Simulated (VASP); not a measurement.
OSZICAR of a VASP run on AgCl (rock salt):

File OSZICAR:
```
       N       E                     dE             d eps       ncg     rms          rms(c)
DAV:   1     0.108178580096E+03    0.10818E+03   -0.91726E+03   918   0.127E+03
DAV:   2    -0.140510523854E+01   -0.10958E+03   -0.10440E+03  1055   0.275E+02
DAV:   3    -0.511327749385E+01   -0.37082E+01   -0.36995E+01  1105   0.546E+01
DAV:   4    -0.513928759998E+01   -0.26010E-01   -0.26007E-01  1045   0.507E+00
DAV:   5    -0.513956954111E+01   -0.28194E-03   -0.28194E-03  1080   0.514E-01    0.195E+01
DAV:   6    -0.493446935144E+01    0.20510E+00   -0.47515E-01   980   0.108E+01    0.123E+01
DAV:   7    -0.492263355427E+01    0.11836E-01   -0.12199E-01   955   0.296E+00    0.285E+00
DAV:   8    -0.492007232048E+01    0.25612E-02   -0.48665E-03   955   0.911E-01    0.437E-01
DAV:   9    -0.491982294625E+01    0.24937E-03   -0.18072E-03  1030   0.398E-01    0.800E-02
DAV:  10    -0.491982717694E+01   -0.42307E-05   -0.15380E-05  1065   0.494E-02    0.342E-02
DAV:  11    -0.491982992368E+01   -0.27467E-05   -0.25328E-06   770   0.170E-02    0.504E-03
DAV:  12    -0.491983027307E+01   -0.34939E-06   -0.43692E-07   535   0.694E-03
   1 F= 0.32192347E+01 E0= 0.32192347E+01  d E =0.321923E+01
```

### Question
Which electronic solver shows in the log?

### Answer
It is blocked Davidson (ALGO = Normal, or the opening steps of other solvers). The INCAR had ALGO = Normal.

### Question
Can the final energy be trusted as converged?

### Answer
Self-consistency was reached. It stopped with EDIFF = 1E-6, NELM = 100, NSW = 40 and EDIFFG = -0.02 after 1 ionic step (PBEsol GGA, plane waves, VASP's PBE PAW potentials (set 64)).

The compound is AgCl in the rock salt structure. It had already been relaxed under an external pressure of 45 GPa, and this run keeps that pressure (PSTRESS = 450). F in the last line is therefore the enthalpy, with the pressure–volume term included, while the last DAV line gives the energy itself. Rock salt is held here by symmetry; real AgCl leaves this structure at lower pressure.
